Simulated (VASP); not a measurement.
OSZICAR of a VASP run on InN (space group P6_3mc):

### OSZICAR
```
       N       E                     dE             d eps       ncg     rms          rms(c)
DAV:   1     0.394885986081E+03    0.39489E+03   -0.14746E+04  2824   0.193E+03
DAV:   2     0.433604221934E+02   -0.35153E+03   -0.34140E+03  2904   0.510E+02
DAV:   3    -0.216012683880E+02   -0.64962E+02   -0.63542E+02  3396   0.224E+02
DAV:   4    -0.258509116923E+02   -0.42496E+01   -0.42156E+01  3684   0.614E+01
DAV:   5    -0.259444405101E+02   -0.93529E-01   -0.93295E-01  3556   0.923E+00    0.143E+01
DAV:   6    -0.213676977959E+02    0.45767E+01   -0.19350E+01  4480   0.595E+01    0.111E+01
DAV:   7    -0.215137392982E+02   -0.14604E+00   -0.24998E+00  3212   0.133E+01    0.346E+00
DAV:   8    -0.214823770883E+02    0.31362E-01   -0.22749E-01  4588   0.509E+00    0.199E+00
DAV:   9    -0.214747662052E+02    0.76109E-02   -0.57313E-02  4536   0.364E+00    0.680E-01
DAV:  10    -0.214730518037E+02    0.17144E-02   -0.68723E-03  3996   0.117E+00    0.303E-01
DAV:  11    -0.214730413935E+02    0.10410E-04   -0.97083E-03  4876   0.109E+00    0.176E-01
DAV:  12    -0.214730112515E+02    0.30142E-04   -0.21911E-03  4356   0.611E-01    0.620E-02
DAV:  13    -0.214730204700E+02   -0.92185E-05   -0.15717E-04  3148   0.103E-01    0.111E-02
DAV:  14    -0.214730206897E+02   -0.21968E-06   -0.61649E-06  3892   0.283E-02
   1 F= -.21473021E+02 E0= -.21470879E+02  d E =-.428422E-02  mag=    -0.0000     0.0000     0.0000
```

### Question
Which electronic solver shows in the log?

### Answer
It is blocked Davidson (ALGO = Normal, or the opening steps of other solvers). The INCAR had ALGO = Normal.

### Question
How was spin treated?

### Answer
With non-collinear spinors: mag has three components.

### Question
Can the final energy be trusted as converged?

### Answer
The calculation finished and met its thresholds. It stopped with EDIFF = 1E-6, NELM = 100 (PBE GGA with spin-orbit coupling, plane waves, VASP's PBE PAW potentials (set 64)).

The structure comes from a computed database's InN entry; how it stands against other phases isn't given here. The cell was not relaxed at this level. The run is one of a series of settings (GGA_COMPAT = .FALSE., LNONCOLLINEAR = .TRUE., LSORBIT = .TRUE., MAGMOM = 0.0 0.0 0.0 0.0 0.0 0.0 0.0 0.0 0.0 0.0 0.0 0.0, program vasp_ncl against the base run), some of them coarse on purpose.
